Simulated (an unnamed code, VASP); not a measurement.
# Cross-check of SbSeI (1T SbSeI monolayer) between VASP and the unnamed code

One calculation is typed for both programs; each brings its own data sets. How far apart do they land? Of the first pair: The structure shown is the end of the unnamed-code relaxation below.

Main program and level: unnamed code; plane waves, with VASP 6.6.1 beside it; PBE.

## 1. Starting point

The cell holds 3 atoms: 1 Sb, 1 Se and 1 I. Its edges and angles: a = 4.170 Å, b = 4.170 Å, c = 16.090 Å, α = 90.0°, β = 90.0°, γ = 120.0°. As first built, before any earlier steps moved the atoms or strained the cell (in the runner's words): own sheet built from covalent radii; start for a relaxation. Vacuum lies along c.

## 2. The unnamed code: relaxation, PBE

The unnamed code runs on its default PAW (the set named soft_2) files.

This run makes the geometry at which the two programs are then compared.

The input, input.yaml:

```yaml
crystal:
  lattice:
    - [4.1628689416, 0.0, 0.0]
    - [-2.0814344708, 3.605150256, 0.0]
    - [0.0, 0.0, 16.09]
  atoms:
    - { symbol: Sb, position: [0.0, 0.0, 0.5132818864] }
    - { symbol: Se, position: [0.3333333333, 0.6666666667, 0.6048500481] }
    - { symbol: I, position: [0.6666666667, 0.3333333333, 0.3818680655] }
kpoints:
  mp_grid: { grid: [7, 7, 1] }
scf:
  occupations: { method: fermi_dirac, width: 0.05 }
  max_iter: 100
hamiltonian:
  xc: pbe
relax:
  adjacent_minimum: "off"
  f_tol: 0.01
  max_steps: 60
  cell: { fix: [c, alpha, beta] }
```

On the command line:

```sh
> dft run input.yaml --threads 4 --pin off --max-ram 10240MiB --backend cpu --events-out ev --progress --plain --runs-dir out
```

Numbers of over 12 decimals in the logs are rounded to 6 here.

Output:

```text
Engine: dft, aarch64-unknown-linux-gnu
Pseudopotentials: kind: paw
Pseudopotential: Sb, paw, valence charge 15, recommended cutoff 420 eV (normal), Sb.paw
Pseudopotential: Se, paw, valence charge 16, recommended cutoff 420 eV (normal), Se.paw
Pseudopotential: I, paw, valence charge 17, recommended cutoff 420 eV (normal), I.paw
Functional definition: PBE
  parameter kappa = 0.804
  parameter beta = 0.066725
  exchange = pbe_x(kappa = kappa, mu = beta*pi^2/3)
  correlation = pbe_c(beta = beta)
Crystal: 3 atoms, lattice volume = 241.475 Å³
Basis set: ecut = 420 eV, 4655 PW (Γ), exchange–correlation on 60×60×216 points (8 copies of the dense FFT grid, shifted against one another)
Bands: 29, of which v1, the nominal top of the filled ones, is band 24 counted from 1 (23 counted from 0)
Symmetry: 6 space group operations
Space group: P3m1 (ITA 156), of the structure as read, at distance tolerance 6.2e-5 Å
k-points: 8 of 49 (time reversal used)
Non-local potential: Sb, projectors of the file, l = 0: 2, l = 1: 2, l = 2: 2, l = 3: 2
Non-local potential: Se, projectors of the file, l = 0: 2, l = 1: 2, l = 2: 3, l = 3: 1
Non-local potential: I, projectors of the file, l = 0: 2, l = 1: 2, l = 2: 2, l = 3: 2
PAW form: soft (Blöchl's): semilocal exchange-correlation on the pseudo side does not see the compensation charge
PAW one-centre angular grid: Sb, 590 points (default); XC on 64 Gauss nodes
PAW one-centre angular grid: Se, 590 points (default); XC on 64 Gauss nodes
PAW one-centre angular grid: I, 590 points (default); XC on 64 Gauss nodes
Initial density: superposition of atomic densities (neutral atoms: chi_scale 0, normalization atom), corrected by the library's trained network
Initial wavefunctions: pseudopotential atomic-orbital guess
Functional: x = pbe(κ = 0.804, μ = 0.219515), c = pbe(β = 0.066725)
SCF iter   1: F=—  HF=-19467.390500 eV  |F-HF|=—  |Δ(HF+E_count)|=         —  Δρ=1.06e-3  dr2=6.17e-3  ethr=1.77e-3  ⟨swp⟩=8.5  Hψ=1175  notcnv=0
preconditioner: auto → Resta (q_TF=auto, 2.084 Å⁻¹)  ε∞=2.3  [insulator: Δε(μ)=1.341 eV  Ē_g=9.024 eV  σ=0.050 eV  W_gap=1.00  n_scr=40 (ndim 8)  ℏωp=10.1 eV  f_vac=0.579  D(μ)=0.00/eV (n_scr^D=0)  ε∞_Penn≈2.3  vacuum switching on, ρ_ref=5.9e-3 e/Å³]
SCF iter   2: F=—  HF=-19467.391123 eV  |F-HF|=—  |Δ(HF+E_count)|=   6.23e-4  Δρ=6.51e-4  dr2=2.89e-3  ethr=1.29e-5  ⟨swp⟩=2.5  Hψ=497  notcnv=0  defer=3
SCF iter   3: F=—  HF=-19467.391180 eV  |F-HF|=—  |Δ(HF+E_count)|=   5.72e-5  Δρ=4.14e-4  dr2=1.36e-3  ethr=6.02e-6  ⟨swp⟩=2.0  Hψ=282  notcnv=0  defer=3
SCF iter   4: F=—  HF=-19467.391287 eV  |F-HF|=—  |Δ(HF+E_count)|=   1.07e-4  Δρ=1.92e-4  dr2=1.85e-4  ethr=2.84e-6  ⟨swp⟩=2.2  Hψ=277  notcnv=0  defer=3
SCF iter   5: F=—  HF=-19467.391362 eV  |F-HF|=—  |Δ(HF+E_count)|=   7.53e-5  Δρ=9.97e-5  dr2=4.11e-5  ethr=3.86e-7  ⟨swp⟩=2.0  Hψ=288  notcnv=0  defer=3
SCF iter   6: F=—  HF=-19467.391336 eV  |F-HF|=—  |Δ(HF+E_count)|=   2.61e-5  Δρ=3.91e-5  dr2=8.69e-6  ethr=8.56e-8  ⟨swp⟩=2.0  Hψ=297  notcnv=0  defer=3
SCF iter   7: F=—  HF=-19467.391339 eV  |F-HF|=—  |Δ(HF+E_count)|=   2.34e-6  Δρ=5.75e-6  dr2=1.48e-7  ethr=1.81e-8  ⟨swp⟩=2.0  Hψ=333  notcnv=0  defer=3
SCF iter   8: F=-19467.391339 eV  HF=-19467.391339 eV  |F-HF|=6.23e-9  |Δ(HF+E_count)|=   9.45e-8  Δρ=1.73e-6  dr2=1.36e-8  ethr=2.08e-10  ⟨swp⟩=5.0  Hψ=814  notcnv=0
SCF 1 converged in 8 iterations: F = -19467.391339 eV  dr2 = 1.36e-8
  greatest PAW one-centre occupation: 1.000 electrons in one spin orbital (limit 2), on the Se atom at site 1 (counted from 0), in its partial waves of l = 2
relax step   1: F+E_penalty+E_count = -19467.39133877 eV  Δ(F+E_penalty+E_count) = +0.000e0 eV  max|allowed force component| = 1.535e-2 eV/Å  Δτ_max = 0.0000 Å  P = +0.011 GPa  Ω = 241.475 Å³  fix = [c, alpha, beta]  reactions: c -0.029 GPa  (8 SCF iters, dr2 threshold 1.00e-7 eV, accepted)
[...]
relax step   2: F+E_penalty+E_count = -19467.39142111 eV  Δ(F+E_penalty+E_count) = -8.234e-5 eV  max|allowed force component| = 1.494e-2 eV/Å  Δτ_max = 0.0072 Å  P = +0.021 GPa  Ω = 242.185 Å³  energy of the carried Pulay correction = -3.572e-5 eV  fix = [c, alpha, beta]  reactions: c +0.023 GPa  (7 SCF iters, dr2 threshold 1.47e-8 eV, accepted)
[...]
relax step   3: F+E_penalty+E_count = -19467.39144044 eV  Δ(F+E_penalty+E_count) = -1.933e-5 eV  max|allowed force component| = 4.506e-3 eV/Å  Δτ_max = 0.0019 Å  P = +0.001 GPa  Ω = 242.259 Å³  energy of the carried Pulay correction = -3.944e-5 eV  fix = [c, alpha, beta]  reactions: c +0.001 GPa  (6 SCF iters, dr2 threshold 1.39e-8 eV, accepted)
[...]
relax step   4: F+E_penalty+E_count = -19467.39147737 eV  Δ(F+E_penalty+E_count) = -3.693e-5 eV  max|allowed force component| = 4.511e-3 eV/Å  Δτ_max = 0.0000 Å  P = +0.001 GPa  Ω = 242.259 Å³  fix = [c, alpha, beta]  reactions: c +0.001 GPa  stress off target by 3.14e-4 GPa on what of the cell is left free  SCF on the basis re-selected at this cell (its energy is not comparable with the rows above)  (8 SCF iters)
basis re-selected at this cell: Δ(F+E_penalty+E_count) = -3.693e-5 eV, ΔP = -0.000 GPa vs the last step (what re-selecting the basis moved, of the pressure what is left beyond the Pulay correction that the steps carried, after the strain that the cell walked since its last selection, with what the two solves' SCF thresholds leave and, on support functions, any second-order correction that the steps lacked; it is no m [...]
SCF converged after 8 iterations
Free energy (F): -19467.391477 eV
Harris-Foulkes:  -19467.391477 eV  (|F-HF|=2.18e-11)
Internal energy: -19467.391477 eV  (E = F + TS)
E sigma→0 (E₀):  -19467.391477 eV
Entropy (-TS):   -0.000000 eV (-0.000 meV/atom)
Fermi energy:    0.108325 eV
--- Per-component energies (eV) ---
  E_band       = -1321.929558
  E_kinetic    = 511.156001
  E_local      = -22361.415650  (includes V_loc(G=0)·N_el)
  E_nonlocal   = -326.095742
  E_hartree    = 10931.436512
  E_xc         = -369.579328
  E_vxc        = -321.229383  (∫ρ·V_xc dr)
  E_paw        = -11300.165500  (= ΣΔE_a)
  E_vpaw       = -687.217401  (= ΣTr[D̂ρ^β])
  E_aug_tail   = -0.000606  (compensation charges beyond the density's cutoff)
  E_ewald      = 3447.272836
  E_smearing   = -0.000000  (= −TS)
  E_closure    = -0.000000  (closes the sum)
  Σ components = -19467.391477   (vs F -19467.391477, Δ=0.00e0)
--- Forces (eV/Å), atoms counted from 1 ---
  atom   1  Sb     0.00000000     0.00000000     0.00451069
  atom   2  Se     0.00000000    -0.00000000    -0.00219669
  atom   3  I      0.00000000     0.00000000    -0.00231393
  max |Σ_I F_I| component: 6.48e-8 eV/Å
--- Stress (GPa, compression-positive) ---
        0.000314       0.000000       0.000000
        0.000000       0.000314       0.000000
        0.000000       0.000000       0.000971
  P = ⅓ Tr σ = 0.0005 GPa (0.005 kbar)
--- Relaxed structure (3 steps of the walk, 3 accepted, 1 SCFs on fresh bases) ---
  F+E_penalty+E_count = -19467.39147737 eV   max|allowed force component| = 4.511e-3 eV/Å   (the final SCF, on the basis selected at the relaxed cell)
  cell:  # Å, volume = 242.2592 Å³
    - [4.169624, 0.0, 0]
    - [-2.084812, 3.611000, 0]
    - [0, 0, 16.09]
  atoms:
    - { symbol: Sb, position: [0, 0, 0.513228] }
    - { symbol: Se, position: [0.333333, 0.666667, 0.604533] }
    - { symbol: I, position: [0.666667, 0.333333, 0.382239] }
```

Elapsed: 4.5 s, on 4 threads of Arm Neoverse V2, shared host; peak memory 0.61 GiB.

## 3. VASP: single point, PBE, cell relaxed in part, pair 1

The same cell, functional, mesh and smearing now go to VASP, with its own data sets.

Lines of VASP's logs that name or quote its potential files are left out.

The input, INCAR:

```
PREC = Accurate
ENCUT = 520
EDIFF = 1E-7
ISMEAR = -1
SIGMA = 0.05
LREAL = F
LASPH = T
NELM = 60
ALGO = Normal
ISIF = 2
LWAVE = F
LCHARG = F
GGA = PE
NBANDS = 16
```

The input, POSCAR:

```
SbSeI
1.0
    4.1696235049      0.0000000000      0.0000000000
   -2.0848117524      3.6109998794      0.0000000000
    0.0000000000      0.0000000000     16.0900000000
Sb Se I
1 1 1
Direct
    0.0000000000      0.0000000000      0.5132280939
    0.3333333333      0.6666666667      0.6045325092
    0.6666666667      0.3333333333      0.3822393969
```

The input, KPOINTS:

```
Automatic mesh
0
Gamma
  7 7 1
```

PAW data sets: Sb, Se and I (PBE family, release 64).

On the command line:

```sh
> mpirun -np 1 vasp_std > vasp.out
```

Output:

```text
[banner, memory and clock lines left out]
POSCAR found type information on POSCAR SbSeI
 POSCAR found :  3 types and       3 ions
 LDA part: xc-table for (Slater+PW92), standard interpolation
 POSCAR, INCAR and KPOINTS ok, starting setup
 FFT: planning ... GRIDC
 FFT: planning ... GRID_SOFT
 FFT: planning ... GRID
 WAVECAR not read
 entering main loop
N       E                     dE             d eps       ncg     rms          rms(c)
DAV:   1     0.120364564829E+03    0.12036E+03   -0.55329E+03   256   0.799E+02
DAV:   2     0.355233177359E+01   -0.11681E+03   -0.10782E+03   400   0.138E+02
DAV:   3    -0.100206252161E+02   -0.13573E+02   -0.13447E+02   296   0.567E+01
DAV:   4    -0.103779999231E+02   -0.35737E+00   -0.35718E+00   360   0.111E+01
DAV:   5    -0.103843793629E+02   -0.63794E-02   -0.63794E-02   352   0.158E+00    0.442E+00
DAV:   6    -0.100773268095E+02    0.30705E+00   -0.54216E-01   312   0.405E+00    0.291E+00
DAV:   7    -0.100767683676E+02    0.55844E-03   -0.18232E-01   344   0.230E+00    0.125E+00
DAV:   8    -0.100791136798E+02   -0.23453E-02   -0.27363E-02   296   0.937E-01    0.412E-01
DAV:   9    -0.100793727029E+02   -0.25902E-03   -0.16655E-03   360   0.248E-01    0.244E-01
DAV:  10    -0.100795830352E+02   -0.21033E-03   -0.62405E-04   320   0.139E-01    0.423E-02
DAV:  11    -0.100796032661E+02   -0.20231E-04   -0.98899E-05   344   0.609E-02    0.224E-02
DAV:  12    -0.100796340411E+02   -0.30775E-04   -0.28151E-05   320   0.296E-02    0.936E-03
DAV:  13    -0.100796534200E+02   -0.19379E-04   -0.40155E-06   328   0.115E-02    0.339E-03
DAV:  14    -0.100796721122E+02   -0.18692E-04   -0.13888E-06   320   0.524E-03    0.118E-03
DAV:  15    -0.100796828066E+02   -0.10694E-04   -0.46669E-07   320   0.250E-03    0.139E-03
DAV:  16    -0.100796927032E+02   -0.98966E-05   -0.37863E-07   320   0.197E-03    0.589E-04
DAV:  17    -0.100797009322E+02   -0.82290E-05   -0.67907E-07   312   0.227E-03    0.535E-04
DAV:  18    -0.100797013507E+02   -0.41853E-06   -0.12459E-08   288   0.486E-04    0.280E-04
DAV:  19    -0.100797018721E+02   -0.52135E-06   -0.13869E-08   264   0.385E-04    0.723E-05
DAV:  20    -0.100797020220E+02   -0.14989E-06   -0.28806E-09   272   0.181E-04    0.852E-05
DAV:  21    -0.100797021314E+02   -0.10936E-06   -0.52106E-09   264   0.172E-04    0.353E-05
DAV:  22    -0.100797021469E+02   -0.15514E-07   -0.10857E-09   280   0.815E-05
   1 F= -.10079702E+02 E0= -.10079702E+02  d E =-.384351E-06
```

(Part 1 of 2 ends here.)

[Lines on the potential files, build, host, timing and source positions are cut from VASP's logs without a mark.]

[Logs are printed without paths, hosts, clocks, repeated set-up lines and the standing remarks that a program may print on its own settings, such as how far it seeks lower states.]

[Hosts, paths, dates, database ids (printed as entryN), source tags and the programs' standing remarks are cut or masked in the printed files.]

[VASP runs that did not converge can be left out without a line of their own.]
